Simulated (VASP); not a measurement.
# VInO3 (Pm-3m) in VASP: further runs, part 2 of 2

VASP 6.6.1. The steps go on from the part before.

## Step 3: Relaxation of cell and atoms, r2SCAN

This run uses another cell than the first one, of 10.03 Å³/atom.

Contents of POSCAR:

```
VInO3
1.0
    3.6877940000      0.0000000000      0.0000000000
    0.0000000000      3.6877940000      0.0000000000
    0.0000000000      0.0000000000      3.6877940000
In V O
1 1 3
Direct
    0.5000000000      0.5000000000      0.5000000000
    0.0000000000      0.0000000000      0.0000000000
    0.5000000000      0.0000000000      0.0000000000
    0.0000000000      0.5000000000      0.0000000000
    0.0000000000      0.0000000000      0.5000000000
```

Contents of INCAR.step1:

```
SYSTEM = VInO3
ALGO = Normal
EDIFF = 1E-4
ENCUT = 600
GGA = PE
ISMEAR = -1
LASPH = .TRUE.
LCHARG = .FALSE.
LREAL = .FALSE.
LWAVE = .TRUE.
NELM = 100
PREC = Accurate
SIGMA = 0.1
```

Contents of INCAR.step2:

```
SYSTEM = VInO3
ALGO = Normal
EDIFF = 1E-7
EDIFFG = -0.03
ENCUT = 600
IBRION = 2
ISIF = 3
ISMEAR = -1
ISTART = 1
LASPH = .TRUE.
LCHARG = .FALSE.
LMIXTAU = .TRUE.
LREAL = .FALSE.
LWAVE = .FALSE.
METAGGA = R2SCAN
NELM = 100
NSW = 60
PREC = Accurate
SIGMA = 0.1
```

Contents of KPOINTS:

```
k-points
0
G
  9 9 9
  0 0 0
```

Potentials or basis: VASP PAW PBE potentials, release 64 (In_d, V_sv, O).

Launch:

```bash
cat potpaw_PBE.64/In_d/POTCAR potpaw_PBE.64/V_sv/POTCAR potpaw_PBE.64/O/POTCAR > POTCAR
cp INCAR.step1 INCAR
mpirun -np 1 vasp_std > vasp.out
cp INCAR.step2 INCAR
mpirun -np 1 vasp_std > vasp.out
```

OUTCAR:

```text
SYSTEM = VInO3
   EDIFF = 1E-7
   EDIFFG = -0.03
   ENCUT = 600
   IBRION = 2
   ISIF = 3
   ISMEAR = -1
   ISTART = 1
   LASPH = .TRUE.
   LREAL = .FALSE.
   METAGGA = R2SCAN
   NELM = 100
   NSW = 60
   PREC = Accurate

 ion  position               nearest neighbor table
   1  0.500  0.500  0.500-   3 2.61   4 2.61   5 2.61   3 2.61   4 2.61   3 2.61   5 2.61   3 2.61
                             4 2.61   5 2.61   4 2.61   5 2.61   2 3.19   2 3.19   2 3.19   2 3.19
   2  0.000  0.000  0.000-   3 1.84   4 1.84   5 1.84   5 1.84   4 1.84   3 1.84   1 3.19   1 3.19
                             1 3.19   1 3.19   1 3.19   1 3.19   1 3.19   1 3.19
   3  0.500  0.000  0.000-   2 1.84   2 1.84   1 2.61   1 2.61   1 2.61   1 2.61
   4  0.000  0.500  0.000-   2 1.84   2 1.84   1 2.61   1 2.61   1 2.61   1 2.61
   5  0.000  0.000  0.500-   2 1.84   2 1.84   1 2.61   1 2.61   1 2.61   1 2.61

  LATTYP: Found a simple cubic cell.
 ALAT       =     3.6877940000

  Lattice vectors:

 A1 = (   3.6877940000,   0.0000000000,   0.0000000000)
 A2 = (   0.0000000000,   3.6877940000,   0.0000000000)
 A3 = (   0.0000000000,   0.0000000000,   3.6877940000)

Analysis of symmetry for initial positions (statically):
=====================================================================
 Subroutine PRICEL returns:
 Original cell was already a primitive cell.

 Routine SETGRP: Setting up the symmetry group for a
 simple cubic supercell.

 Subroutine GETGRP returns: Found 48 space group operations
 (whereof 48 operations were pure point group operations)
 out of a pool of 48 trial point group operations.

The static configuration has the point symmetry O_h .

Analysis of symmetry for dynamics (positions and initial velocities):
=====================================================================
 Subroutine PRICEL returns:
 Original cell was already a primitive cell.

 Routine SETGRP: Setting up the symmetry group for a
 simple cubic supercell.

[... 132 lines left out ...]
  Fermi-wavevector in a.u.,A,eV,Ry     =   1.567205  2.961588 33.417687  2.456131
  Thomas-Fermi vector in A             =   2.669419
   LORBIT       =      0    0 simple, 1 ext, 2 COOP (PROOUT), +10 PAW based schemes
   METAGGA = R2SCAN    functional components
   LHFCALC =     F    Hartree Fock is set to
   AEXX    =    0.0000 exact exchange contribution
   IVDW    =     0    specifies the selected vdW correction
   LEPSILON=     F    determine dielectric tensor
   LRPA    =     F    only Hartree local field effects (RPA)
 conjugate gradient relaxation of ions
 non-spin polarized calculation
  energy-cutoff  :      600.00
  volume of cell :       50.15
 maximum number of plane-waves:      1743
 NGX is ok and might be reduce to    30
   NGX = 15   NGY = 15   NGZ = 15

--------------------------------------- Ionic step        1  -------------------------------------------

 number of electron      43.9999982 magnetization

 Free energy of the ion-electron system (eV)
  ---------------------------------------------------
  ext. energy  EPLUGINS =         0.00000000
  ---------------------------------------------------
  free energy    TOTEN  =       -63.74359565 eV

  energy without entropy =      -63.66420585  energy(sigma->0) =      -63.70390075

------------------------ aborting loop because EDIFF is reached ----------------------------------------

  FORCE on cell =-STRESS in cart. coord.  units (eV):
  Direction    XX          YY          ZZ          XY          YZ          ZX
  --------------------------------------------------------------------------------------
  -------------------------------------------------------------------------------------
  Total        8.0195365      8.0195365      8.0195365      0.0000000      0.0000000     -0.0000000
  in kB      256.1886545    256.1886545    256.1886545      0.0000000      0.0000000     -0.0000000
  external PRESSURE =     256.1886545 kB  Pullay stress =       0.0000000 kB
[... 104 lines left out ...]
--------------------------------------- Ionic step        4  -------------------------------------------

 number of electron      44.0000011 magnetization

 Free energy of the ion-electron system (eV)
  ---------------------------------------------------
  ext. energy  EPLUGINS =         0.00000000
  ---------------------------------------------------
  free energy    TOTEN  =       -64.13298240 eV

  energy without entropy =      -64.04698274  energy(sigma->0) =      -64.08998257

 E-fermi :   7.9345     XC(G=0): -12.5970

 val. band max:        7.8799714509   @ k =   0.3333   0.2222   0.0000
 cond. band min:       7.9495921692   @ k =   0.4444   0.3333   0.1111
 fundamental gap:      0.0696207184
 Fermi energy:         7.9344599785

 k-point     1 :       0.0000    0.0000    0.0000
  band No.  band energies     occupation
      1     -60.5855      2.00000
      2     -33.2841      2.00000
      3     -33.2841      2.00000
      4     -33.2841      2.00000
      5     -13.3059      2.00000
      6     -11.9244      2.00000
[... 685 lines left out ...]
     25       9.7833      0.00000
     26      10.9131      0.00000

 [... further k-points ...]
[... 5 lines left out ...]
  --------------------------------------------------------------------------------------
  -------------------------------------------------------------------------------------
  Total       -0.0250645     -0.0250645     -0.0250645     -0.0000000     -0.0000000      0.0000000
  in kB       -0.7234417     -0.7234417     -0.7234417     -0.0000000     -0.0000000      0.0000000
  external PRESSURE =      -0.7234417 kB  Pullay stress =       0.0000000 kB
[... 20 lines left out ...]
  FREE ENERGIE OF THE ION-ELECTRON SYSTEM (eV)
  ---------------------------------------------------
  free  energy   TOTEN  =       -64.1329824044 eV

  energy  without entropy=      -64.0469827358  energy(sigma->0) =      -64.08998257

 reached required accuracy - stopping structural energy minimisation
```

OUTCAR.step1:

```text
SYSTEM = VInO3
   EDIFF = 1E-4
   ENCUT = 600
   GGA = PE
   ISMEAR = -1
   LASPH = .TRUE.
[... 930 lines left out ...]
      1.84390      0.00000      0.00000         0.000000      0.000000      0.000000
      0.00000      1.84390      0.00000         0.000000      0.000000      0.000000
      0.00000      0.00000      1.84390         0.000000      0.000000      0.000000
 -----------------------------------------------------------------------------------
    total drift:                                0.000000     -0.000000      0.000000

  FREE ENERGIE OF THE ION-ELECTRON SYSTEM (eV)
  ---------------------------------------------------
  free  energy   TOTEN  =       -34.3682044189 eV

  energy  without entropy=      -34.2915891989  energy(sigma->0) =      -34.32989681
```

OSZICAR.step1:

```text
N       E                     dE             d eps       ncg     rms          rms(c)
DAV:   1     0.560541869928E+03    0.56054E+03   -0.25226E+04  1852   0.251E+03
DAV:   2     0.389546451140E+02   -0.52159E+03   -0.50801E+03  1872   0.596E+02
DAV:   3    -0.426945814697E+02   -0.81649E+02   -0.78658E+02  2274   0.211E+02
DAV:   4    -0.457035298951E+02   -0.30089E+01   -0.29898E+01  2014   0.435E+01
DAV:   5    -0.457938514236E+02   -0.90322E-01   -0.90162E-01  2402   0.821E+00    0.439E+01
DAV:   6    -0.435167484414E+02    0.22771E+01   -0.20402E+02  2314   0.883E+01    0.341E+01
DAV:   7    -0.358315328687E+02    0.76852E+01   -0.13889E+02  2094   0.972E+01    0.212E+01
DAV:   8    -0.346088404951E+02    0.12227E+01   -0.76810E+00  1934   0.202E+01    0.702E+00
DAV:   9    -0.343851613030E+02    0.22368E+00   -0.14112E+00  2504   0.102E+01    0.176E+00
DAV:  10    -0.343836293898E+02    0.15319E-02   -0.25176E-01  2330   0.428E+00    0.170E+00
DAV:  11    -0.343763804849E+02    0.72489E-02   -0.14387E-02  2022   0.111E+00    0.120E+00
DAV:  12    -0.343729608598E+02    0.34196E-02   -0.34104E-03  2238   0.807E-01    0.115E+00
DAV:  13    -0.343684081849E+02    0.45527E-02   -0.11229E-02  1974   0.898E-01    0.368E-01
DAV:  14    -0.343681990021E+02    0.20918E-03   -0.10318E-03  2158   0.239E-01    0.146E-01
DAV:  15    -0.343682044189E+02   -0.54168E-05   -0.17877E-04  1070   0.106E-01
   1 F= -.34368204E+02 E0= -.34329897E+02  d E =-.766152E-01
```

Run time: 8.9 min. Hardware: 1 thread of AMD EPYC 9R45 (Zen 5), shared host; peak memory 0.19 GiB.

What came out:

- Free energy: -64.1330 eV
- Relaxed volume: 11.10 Å³/atom
- Relaxed cell: a = 3.815 Å, b = 3.815 Å, c = 3.815 Å, α = 90.00°, β = 90.00°, γ = 90.00°
- Space group after relaxing (to 0.1 Å): Pm-3m (No. 221)
- Energy gained by relaxing: 77.9 meV/atom
- Ionic steps: 4
- Pressure after relaxing: -0.1 GPa
- Band gap on the k mesh: zero (bands 22 and 23 overlap by 0.88 eV)

The path:
| step | energy change (eV) | largest force (eV/Å) | pressure (GPa) | volume (Å³) |
| --- | --- | --- | --- | --- |
| 1 | 0.0000 | 0.0000 | 25.62 | 50.15 |
| 2 | 0.0838 | 0.0000 | -18.79 | 62.72 |
| 3 | -0.3892 | 0.0000 | -0.52 | 55.63 |
| 4 | -0.3894 | 0.0000 | -0.07 | 55.51 |

Final structure:
```cif
data_structure
_symmetry_space_group_name_H-M 'P 1'
_symmetry_Int_Tables_number 1
_cell_length_a 3.8147
_cell_length_b 3.8147
_cell_length_c 3.8147
_cell_angle_alpha 90.000
_cell_angle_beta 90.000
_cell_angle_gamma 90.000
_cell_volume 55.51
loop_
_atom_site_label
_atom_site_type_symbol
_atom_site_fract_x
_atom_site_fract_y
_atom_site_fract_z
_atom_site_occupancy
In1 In 0.50000 0.50000 0.50000 1
V1 V 0.00000 0.00000 0.00000 1
O1 O 0.50000 0.00000 0.00000 1
O2 O 0.00000 0.50000 0.00000 1
O3 O 0.00000 0.00000 0.50000 1
```

Levels at points of the mesh, in eV from the Fermi level:
```csv
k point,band 20,band 21,band 22,band 23,band 24,band 25
"(0.00, 0.00, 0.00)",-2.88,-2.88,-2.88,-0.65,-0.65,-0.65
```

Caveat: the PAW data sets were made with another functional, which shifts forces and pressure a little; spin-orbit coupling is left out, which moves the levels of the heavy elements; the run has no spin polarisation; semilocal functionals often make such compounds metallic where correlation or magnetic order opens a gap, which also shifts bond lengths.
